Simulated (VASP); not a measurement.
The system is InBiO4.

```
CELL_PARAMETERS angstrom
5.23492 0.00000 0.00000
-2.61746 4.53358 0.00000
0.00000 0.00000 3.82902
ATOMIC_POSITIONS crystal
In 0.66667 0.33333 0.00000
Bi 0.33333 0.66667 0.00000
O 0.00000 0.00000 0.00000
O 0.33348 0.16674 0.50000
O 0.83326 0.16674 0.50000
O 0.83326 0.66652 0.50000
```

The cell was built by a generator and needn't be a form met in nature.

```yaml
Program: VASP 6.6.1
Task: relaxation of cell and atoms
Functional: PBE
Potentials_or_basis: VASP PAW PBE potentials, release 64 (In_d, Bi_d, O)
Cutoff: 520 eV
k_mesh: 3 × 3 × 4
Occupations: gaussian, width 0.15 eV
Spin: no spin polarisation
```

At the start: pressure -10.3 GPa; volume 15.15 Å³/atom.

Where does the relaxation end?

Over 8 steps the energy falls by 286.8 meV/atom and the volume is 13.69 Å³/atom (-9.6 %); space group P-6m2 (No. 187, to 0.05 Å).

Step by step:
```
step  energy change (eV)  largest force (eV/Å)  pressure (GPa)  volume (Å³)
   1              0.0000                0.7792          -10.34        90.87
   2             -0.8476                0.1398            2.46        78.50
   3             -0.8800                0.0662            5.73        76.52
   4             -1.3919                0.7671           12.20        74.89
   5             -1.3912                0.8437           13.01        74.73
   6             -1.6935                0.1186           -0.12        82.95
   7             -1.7047                0.0324            1.62        81.48
   8             -1.7206                0.0454            0.38        82.13
```

Final structure:
```
CELL_PARAMETERS angstrom
5.51263 0.00000 0.00000
-2.75631 4.77408 0.00000
0.00000 0.00000 3.12059
ATOMIC_POSITIONS crystal
In 0.66667 0.33333 0.00000
Bi 0.33333 0.66667 0.00000
O 0.00000 0.00000 0.00000
O 0.34387 0.17193 0.50000
O 0.82807 0.17193 0.50000
O 0.82807 0.65613 0.50000
```

Caveat: the k mesh is coarse (spacing up to 0.46 Å⁻¹), so the values aren't converged.

Time and hardware: the PBE cell relaxation behind this (6 atoms in its input) took 62 s on one MPI rank of AMD EPYC 9R45 (Zen 5). The command was `mpirun -np 1 vasp_std > vasp.out`. The host was shared with other jobs, which can slow a run.
